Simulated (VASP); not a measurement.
# VSi63C64 (a cell with a defect) in VASP: relaxation of the atoms with PBE

Aim: the relaxation of the atoms of VSi63C64 (a cell with a defect) with PBE.

Everything below comes from runs of VASP 6.6.1. Logs are shortened: lines on timing, memory, paths and dates and some standing lists are left out, and cuts for length are marked.

### Step 1. Starting point

The cell holds a defect, 128 atoms: a = 12.376 Å, b = 12.376 Å, c = 10.130 Å, α = 90.00°, β = 90.00°, γ = 120.00°.

The cell was built by a generator and needn't be a form met in nature.

### Step 2. Relaxation of the atoms, PBE, collinear spin, ferromagnetic start

Input file INCAR:

```
ALGO = Normal
EDIFF = 1E-5
EDIFFG = -0.01
ENCUT = 420
GGA = PE
IBRION = 2
ISIF = 2
ISMEAR = 0
ISPIN = 2
ISYM = 0
LASPH = T
LCHARG = F
LMAXMIX = 4
LORBIT = 11
LREAL = Auto
LWAVE = F
MAGMOM = 1 0 0 0 0 0 0 0 0 0 0 0 0 0 0 0 0 0 0 0 0 0 0 0 0 0 0 0 0 0 0 0 0 0 0 0 0 0 0 0 0 0 0 0 0 0 0 0 0 0 0 0 0 0 0 0 0 0 0 0 0 0 0 0 0 0 0 0 0 0 0 0 0 0 0 0 0 0 0 0 0 0 0 0 0 0 0 0 0 0 0 0 0 0 0 0 0 0 0 0 0 0 0 0 0 0 0 0 0 0 0 0 0 0 0 0 0 0 0 0 0 0 0 0 0 0 0 0
NCORE = 4
NELM = 100
NSW = 40
NUPDOWN = 1
PREC = Accurate
SIGMA = 0.01
```

Input file KPOINTS:

```
k-points
0
Gamma
  1 1 1
```

Input file POSCAR:

```
VSi63C64
1.0
   12.3760000000      0.0000000000      0.0000000000
   -6.1880000000     10.7179303972      0.0000000000
    0.0000000000      0.0000000000     10.1300000000
V Si C
1 63 64
Direct
    0.0000000000      0.0000000000      0.0000000000
    0.0833333333      0.1666666667      0.2500000000
    0.0000000000      0.0000000000      0.5000000000
    0.1666666667      0.0833333333      0.7500000000
    0.0000000000      0.2500000000      0.0000000000
    0.0833333333      0.4166666667      0.2500000000
[... 120 lines left out ...]
    0.7500000000      0.7500000000      0.6875000000
    0.9166666667      0.8333333333      0.9375000000
```

Potentials or basis: VASP PAW PBE potentials, release 64 (V_sv, Si, C).

Launch:

```console
$ cat potpaw_PBE.64/V_sv/POTCAR potpaw_PBE.64/Si/POTCAR potpaw_PBE.64/C/POTCAR > POTCAR
$ mpirun -np 8 vasp_gam > vasp.out
```

OUTCAR:

```text
EDIFF = 1E-5
   EDIFFG = -0.01
   ENCUT = 420
   GGA = PE
   IBRION = 2
   ISIF = 2
   ISMEAR = 0
   ISPIN = 2
   ISYM = 0
   LASPH = T
   LORBIT = 11
   LREAL = Auto
   NELM = 100
   NSW = 40
   NUPDOWN = 1
   PREC = Accurate

 ion  position               nearest neighbor table
   1  0.000  0.000  0.000- 116 1.90 128 1.90  68 1.90  65 1.90
   2  0.083  0.167  0.250-  69 1.90  65 1.90  85 1.90  66 1.90   6 3.09  14 3.09  22 3.09  62 3.09
                            50 3.09  18 3.09   7 3.10   5 3.10   3 3.10  21 3.10  23 3.10
   3  0.000  0.000  0.500-  78 1.90  66 1.90 126 1.90  67 1.90   7 3.09  15 3.09  23 3.09  63 3.09
                            51 3.09  19 3.09  52 3.10  14 3.10   2 3.10  64 3.10   4 3.10  62 3.10
   4  0.167  0.083  0.750-  83 1.90  87 1.90  67 1.90  68 1.90   8 3.09  16 3.09  24 3.09  64 3.09
                            52 3.09  20 3.09  17 3.10  19 3.10  23 3.10  21 3.10   3 3.10
   5  0.000  0.250  0.000- 120 1.90 116 1.90  72 1.90  69 1.90  25 3.09  49 3.09   9 3.09  21 3.09
                            53 3.09   2 3.10  56 3.10   6 3.10  52 3.10  50 3.10   8 3.10
   6  0.083  0.417  0.250-  73 1.90  69 1.90  89 1.90  70 1.90   2 3.09  10 3.09  26 3.09  50 3.09
                            22 3.09  54 3.09   9 3.10  11 3.10   7 3.10   5 3.10  25 3.10  27 3.10
   7  0.000  0.250  0.500-  66 1.90  70 1.90 114 1.90  71 1.90   3 3.09  11 3.09  27 3.09  51 3.09
                            23 3.09  55 3.09   2 3.10  56 3.10   6 3.10  52 3.10   8 3.10  50 3.10
   8  0.167  0.333  0.750-  87 1.90  91 1.90  71 1.90  72 1.90   4 3.09  12 3.09  28 3.09  52 3.09
                            24 3.09  56 3.09  21 3.10  23 3.10  27 3.10  25 3.10   7 3.10   5 3.10
   9  0.000  0.500  0.000- 124 1.90 120 1.90  76 1.90  73 1.90   5 3.09  13 3.09  29 3.09  53 3.09
                            25 3.09  57 3.09   6 3.10  60 3.10  10 3.10  56 3.10  54 3.10  12 3.10
[... 172 lines left out ...]
 127  0.750  0.750  0.688-  48 1.90  44 1.90  64 1.90  63 1.90
 128  0.917  0.833  0.938-  13 1.90   1 1.90  61 1.90  64 1.90

IMPORTANT INFORMATION: All symmetrisations will be switched off!
NOSYMM: (Re-)initialisation of all symmetry stuff for point group C_1.

----------------------------------------------------------------------------------------

                                     Primitive cell

  volume of cell :    1343.6949

  direct lattice vectors                    reciprocal lattice vectors
    12.376000000  0.000000000  0.000000000     0.080801551  0.046650797  0.000000000
    -6.188000000 10.717930397  0.000000000     0.000000000  0.093301595  0.000000000
     0.000000000  0.000000000 10.130000000     0.000000000  0.000000000  0.098716683

  length of vectors
    12.376000000 12.376000000 10.130000000     0.093301595  0.093301595  0.098716683

  position of ions in fractional coordinates (direct lattice)
     0.000000000  0.000000000  0.000000000
     0.083333333  0.166666667  0.250000000
     0.000000000  0.000000000  0.500000000
     0.166666667  0.083333333  0.750000000
     0.000000000  0.250000000  0.000000000
     0.083333333  0.416666667  0.250000000
[... 120 lines left out ...]
     0.750000000  0.750000000  0.687500000
     0.916666667  0.833333333  0.937500000

  ion indices of the primitive-cell ions
   primitive index   ion index
                 1           1
                 2           2
                 3           3
                 4           4
                 5           5
                 6           6
[... 68 lines left out ...]
                75          75
                76          76
   k-points           NKPTS =      1   k-points in BZ     NKDIM =      1   number of bands    NBANDS=    326
   number of dos      NEDOS =    301   number of ions     NIONS =    128
   total plane-waves  NPLWV = 493920
   dimension x,y,z NGX =    84 NGY =   84 NGZ =   70
   dimension x,y,z NGXF=   168 NGYF=  168 NGZF=  140
   ions per type =               1  63  64
   NGX,Y,Z   is equivalent  to a cutoff of  11.28, 11.28, 11.49 a.u.
   NGXF,Y,Z  is equivalent  to a cutoff of  22.57, 22.57, 22.98 a.u.
 SYSTEM =  unknown system
   PREC   = accura    normal or accurate (medium, high low for compatibility)
   ISTART =      0    job   : 0-new  1-cont  2-samecut
   ICHARG =      2    charge: 1-file 2-atom 10-const
   ISPIN  =      2    spin polarized calculation?
   LNONCOLLINEAR =      F non collinear calculations
   LSORBIT =      F    spin-orbit coupling
   LASPH  =      T    aspherical Exc in radial PAW
   ENCUT  =  420.0 eV  30.87 Ry    5.56 a.u.  20.68 20.68 16.93*2*pi/ulx,y,z
   NELM   =    100;   NELMIN=  2; NELMDL= -5     # of ELM steps
   EDIFF  = 0.1E-04   stopping-criterion for ELM
   LREAL  =      T    real-space projection
   EDIFFG = -.1E-01   stopping-criterion for IOM
   NSW    =     40    number of steps for IOM
   IBRION =      2    ionic relax: 0-MD 1-quasi-New 2-CG
   NFREE  =      1    steps in history (QN), initial steepest desc. (CG)
   ISIF   =      2    stress and relaxation
   ISYM   =      0    0-nonsym 1-usesym 2-fastsym
   POTIM  = 0.5000    time-step for ionic-motion
   TEBEG  =    0.0;   TEEND  =   0.0 temperature during run
   PSTRESS=    0.0 pullay stress
   NELECT =     521.0000    total number of electrons
   NUPDOWN=       1.0000    fix difference up-down
   EMIN   =  10.00;   EMAX   =-10.00  energy-range for DOS
   EFERMI =   0.00;   METHOD = LEGACY
   ISMEAR =     0;   SIGMA  =   0.01  broadening in eV -4-tet -1-fermi 0-gaus
   EFERMI_NEDOS =   21; number of points for ismear=-14 and -15
   IALGO  =     38    algorithm
   IMIX   =      4    mixing-type and parameters
     AMIX     =   0.40;   BMIX     =  1.00
     AMIX_MAG =   1.60;   BMIX_MAG =  1.00
  volume/ion in A,a.u.               =      10.50        70.84
  Fermi-wavevector in a.u.,A,eV,Ry     =   1.193770  2.255897 19.389470  1.425086
  Thomas-Fermi vector in A             =   2.329776
   LORBIT       =     11    0 simple, 1 ext, 2 COOP (PROOUT), +10 PAW based schemes
   GGA     = PE    functional components
   LHFCALC =     F    Hartree Fock is set to
   AEXX    =    0.0000 exact exchange contribution
   IVDW    =     0    specifies the selected vdW correction
   LEPSILON=     F    determine dielectric tensor
   LRPA    =     F    only Hartree local field effects (RPA)
 conjugate gradient relaxation of ions
 spin polarized calculation
 Gauss-broadening in eV      SIGMA  =   0.01
  energy-cutoff  :      420.00
  volume of cell :     1343.69
 maximum number of plane-waves:     13172
 NGX is ok and might be reduce to    84
   NGX = 41   NGY = 41   NGZ = 33

--------------------------------------- Ionic step        1  -------------------------------------------

 number of electron     520.9999979 magnetization       1.0000000

 Free energy of the ion-electron system (eV)
  ---------------------------------------------------
  ext. energy  EPLUGINS =         0.00000000
  ---------------------------------------------------
  free energy    TOTEN  =      -961.04223556 eV

  energy without entropy =     -961.04223556  energy(sigma->0) =     -961.04223556

------------------------ aborting loop because EDIFF is reached ----------------------------------------

  FORCE on cell =-STRESS in cart. coord.  units (eV):
  Direction    XX          YY          ZZ          XY          YZ          ZX
  --------------------------------------------------------------------------------------
  -------------------------------------------------------------------------------------
  Total        5.4337738      4.6814073     -5.7494371      0.6441268      0.3298542      0.5586078
  in kB        6.4790519      5.5819551     -6.8554384      0.7680354      0.3933072      0.6660655
  external PRESSURE =       1.7351895 kB  Pullay stress =       0.0000000 kB
[... 467 lines left out ...]
  FREE ENERGIE OF THE ION-ELECTRON SYSTEM (eV)
  ---------------------------------------------------
  free  energy   TOTEN  =      -961.3543441887 eV

  energy  without entropy=     -961.3543441887  energy(sigma->0) =     -961.35434419

[... ionic steps 4 to 13 ...]

--------------------------------------- Ionic step       14  -------------------------------------------

 number of electron     520.9999999 magnetization       1.0000000

------------------------ aborting loop because EDIFF is reached ----------------------------------------
[... 319 lines left out ...]
--------------------------------------- Ionic step       16  -------------------------------------------

 number of electron     520.9999998 magnetization       1.0000000

 Free energy of the ion-electron system (eV)
  ---------------------------------------------------
  ext. energy  EPLUGINS =         0.00000000
  ---------------------------------------------------
  free energy    TOTEN  =      -961.40705420 eV

  energy without entropy =     -961.40705420  energy(sigma->0) =     -961.40705420

 E-fermi :   8.0579     XC(G=0): -11.2965

 val. band max:        9.3301514945   @ k =   0.0000   0.0000   0.0000
 cond. band min:       9.4829134199   @ k =   0.0000   0.0000   0.0000
 fundamental gap:      0.1527619254
 Fermi energy:         9.4334952932

 spin component 1

 k-point     1 :       0.0000    0.0000    0.0000
  band No.  band energies     occupation
      1     -55.6326      1.00000
      2     -29.7240      1.00000
      3     -29.4781      1.00000
      4     -29.4152      1.00000
      5      -7.3267      1.00000
      6      -6.3034      1.00000
[... 264 lines left out ...]
    271      11.0580      0.00000
    272      11.6479      0.00000
 Fermi energy:         8.0578975043

 spin component 2

 k-point     1 :       0.0000    0.0000    0.0000
  band No.  band energies     occupation
      1     -54.7463      1.00000
      2     -29.3450      1.00000
      3     -28.3525      1.00000
      4     -28.2804      1.00000
      5      -7.3257      1.00000
      6      -6.3026      1.00000
[... 264 lines left out ...]
    271      11.1872      0.00000
    272      11.6494      0.00000
 [bands above 272 left out]

------------------------ aborting loop because EDIFF is reached ----------------------------------------

  FORCE on cell =-STRESS in cart. coord.  units (eV):
  Direction    XX          YY          ZZ          XY          YZ          ZX
  --------------------------------------------------------------------------------------
  -------------------------------------------------------------------------------------
  Total        6.4037063      5.4618792     -9.6730390      0.8394856      0.4823695      0.8596202
  in kB        7.6355672      6.5125639    -11.5338113      1.0009749      0.5751614      1.0249826
  external PRESSURE =       0.8714399 kB  Pullay stress =       0.0000000 kB
[... 143 lines left out ...]
  FREE ENERGIE OF THE ION-ELECTRON SYSTEM (eV)
  ---------------------------------------------------
  free  energy   TOTEN  =      -961.4070542003 eV

  energy  without entropy=     -961.4070542003  energy(sigma->0) =     -961.40705420

 reached required accuracy - stopping structural energy minimisation

 total charge

# of ion       s       p       d       tot
------------------------------------------
    1        2.346   6.247   3.176  11.769
    2        0.704   0.962   0.000   1.665
    3        0.703   0.950   0.000   1.653
    4        0.702   0.958   0.000   1.660
    5        0.701   0.960   0.000   1.662
    6        0.704   0.963   0.000   1.666
[... 120 lines left out ...]
  127        0.834   1.709   0.000   2.543
  128        0.855   1.689   0.000   2.544
--------------------------------------------------
tot        100.084 176.071   3.176 279.331

 magnetization (x)

# of ion       s       p       d       tot
------------------------------------------
    1        0.010   0.002   0.888   0.901
    2        0.003   0.004   0.000   0.007
    3       -0.000   0.000   0.000   0.000
    4       -0.000  -0.001   0.000  -0.001
    5        0.000  -0.001   0.000  -0.001
    6       -0.000   0.000   0.000  -0.000
[... 120 lines left out ...]
  127        0.001   0.000   0.000   0.001
  128       -0.002  -0.014   0.000  -0.016
--------------------------------------------------
tot          0.035  -0.033   0.888   0.890
```

Run time: 20 min. Hardware: 8 MPI ranks of Intel Xeon 6975P-C (Granite Rapids), shared host; peak memory 0.31 GiB.

Results:

- Free energy: -961.4071 eV
- Energy gained by relaxing: 2.9 meV/atom
- Ionic steps: 16
- Largest force after relaxing: 0.010 eV/Å
- Net moment: 1.00 μB per cell
- Site moments: V +0.90; Si +0.01, +0.00, -0.00; C -0.01, +0.00, -0.00, -0.02 μB
- Valence electrons inside the program's atomic spheres: V 11.77; Si 1.67, 1.65, 1.66; C 2.53, 2.54, 2.52

Forces in eV/Å, atoms in the order of the input:
```
V    0.002 -0.001  0.003
Si   0.001  0.003  0.002
Si   0.000 -0.001 -0.006
Si   0.000  0.000 -0.001
Si  -0.002  0.002 -0.002
Si   0.000  0.001  0.003
Si  -0.002  0.004  0.002
Si  -0.001  0.002  0.000
Si   0.002  0.001 -0.001
Si   0.000  0.000  0.003
Si  -0.002 -0.001  0.002
Si   0.001 -0.001  0.001
Si  -0.001 -0.003 -0.002
Si   0.000  0.000  0.002
Si   0.002 -0.004 -0.001
Si   0.001 -0.001  0.000
Si   0.004  0.001 -0.001
Si   0.000  0.000  0.002
Si   0.005  0.000 -0.001
Si   0.003  0.001  0.001
Si   0.003  0.002 -0.002
Si   0.000  0.001  0.001
Si   0.003  0.006  0.000
Si   0.001  0.003  0.001
Si   0.001 -0.001  0.001
Si   0.000  0.000  0.006
Si   0.000  0.003  0.002
Si  -0.004  0.001  0.001
Si   0.000 -0.001  0.002
Si   0.000 -0.001  0.002
Si   0.002 -0.002  0.001
Si   0.000 -0.004  0.001
Si   0.001 -0.004 -0.001
Si   0.000  0.000  0.005
Si   0.001  0.001  0.002
Si  -0.001  0.000 -0.001
Si   0.001  0.002  0.001
Si   0.000  0.001  0.005
Si   0.002  0.002  0.000
Si   0.000  0.000  0.002
Si  -0.004  0.003 -0.001
Si   0.000  0.000  0.002
Si   0.002  0.000  0.002
Si  -0.001 -0.002  0.000
Si   0.003  0.000  0.000
Si  -0.001 -0.001  0.002
Si  -0.003 -0.003  0.001
Si  -0.003 -0.001 -0.002
Si  -0.004  0.001 -0.003
Si   0.002  0.000  0.000
Si  -0.003 -0.002  0.002
Si   0.000 -0.001  0.000
Si  -0.001  0.001 -0.001
Si  -0.001  0.001  0.003
Si   0.000  0.001  0.001
Si  -0.003  0.001  0.000
Si  -0.001 -0.001  0.000
Si   0.000  0.002  0.001
Si   0.000  0.000  0.001
Si  -0.001 -0.004  0.000
Si   0.002 -0.003 -0.002
Si   0.000 -0.002  0.001
Si  -0.003 -0.003 -0.001
Si  -0.001  0.002 -0.004
C    0.001  0.000 -0.004
C    0.001 -0.002 -0.002
C    0.001 -0.001 -0.010
C   -0.001 -0.001 -0.004
C    0.000  0.001  0.001
C   -0.004 -0.001  0.000
C    0.000 -0.004 -0.004
C    0.000  0.000  0.001
C   -0.002 -0.003  0.001
C   -0.003 -0.003  0.002
C   -0.001  0.000 -0.004
C   -0.002  0.001  0.004
C    0.001 -0.001  0.000
C   -0.001  0.003 -0.001
C   -0.003  0.002 -0.003
C    0.001  0.000  0.001
C    0.002  0.001  0.001
C   -0.002 -0.001 -0.001
C   -0.003  0.001 -0.002
C    0.001  0.000  0.001
C    0.001  0.000  0.001
C    0.004  0.000  0.000
C    0.000 -0.003 -0.003
C    0.001  0.000  0.001
C   -0.001 -0.001  0.000
C   -0.001  0.000  0.004
C   -0.002 -0.004 -0.001
C   -0.001  0.002  0.003
C   -0.001  0.000 -0.001
C    0.002  0.004  0.001
C   -0.006  0.001  0.000
C   -0.001 -0.001  0.003
C    0.001  0.003  0.000
C    0.001 -0.001  0.004
C   -0.001 -0.002 -0.002
C   -0.001  0.000  0.001
C   -0.002 -0.002  0.000
C    0.000  0.000  0.004
C   -0.004 -0.003  0.002
C    0.000  0.000  0.005
C    0.003 -0.002  0.001
C    0.001 -0.002  0.001
C   -0.002  0.001 -0.002
C    0.000 -0.001  0.000
C    0.001  0.002 -0.002
C   -0.001  0.003 -0.001
C    0.001  0.001 -0.001
C   -0.001  0.000 -0.002
C   -0.001  0.000  0.000
C    0.004 -0.002 -0.004
C    0.004  0.000 -0.003
C    0.003 -0.001 -0.004
C    0.004 -0.003 -0.002
C    0.001  0.000  0.001
C    0.003 -0.002 -0.001
C   -0.001  0.000  0.000
C    0.000  0.004 -0.002
C    0.001  0.005 -0.002
C    0.000  0.004 -0.001
C    0.000 -0.001 -0.001
C   -0.001  0.000 -0.001
C    0.003  0.003 -0.003
C    0.002  0.003 -0.003
C    0.001  0.006 -0.002
```

Step by step:
```
step  energy change (eV)  largest force (eV/Å)  pressure (GPa)
   1              0.0000                1.9994            0.17
   2             -0.2928                0.5176            0.11
   3             -0.3121                0.4022            0.11
   4             -0.3465                0.1623            0.10
   5             -0.3479                0.1789            0.10
   6             -0.3581                0.1195            0.09
   7             -0.3583                0.1172            0.09
   8             -0.3619                0.0901            0.10
   9             -0.3619                0.0804            0.09
  10             -0.3636                0.0409            0.09
  11             -0.3637                0.0389            0.09
  12             -0.3644                0.0205            0.09
  13             -0.3644                0.0195            0.09
  14             -0.3647                0.0120            0.09
  15             -0.3647                0.0172            0.09
  16             -0.3648                0.0098            0.09
```

Caveat: the cutoff is under 1.25 times the usual one of these potentials, so pressure, stress and relaxed cells hold a basis-set (Pulay) error; the total moment is fixed, so each spin has its own Fermi level.
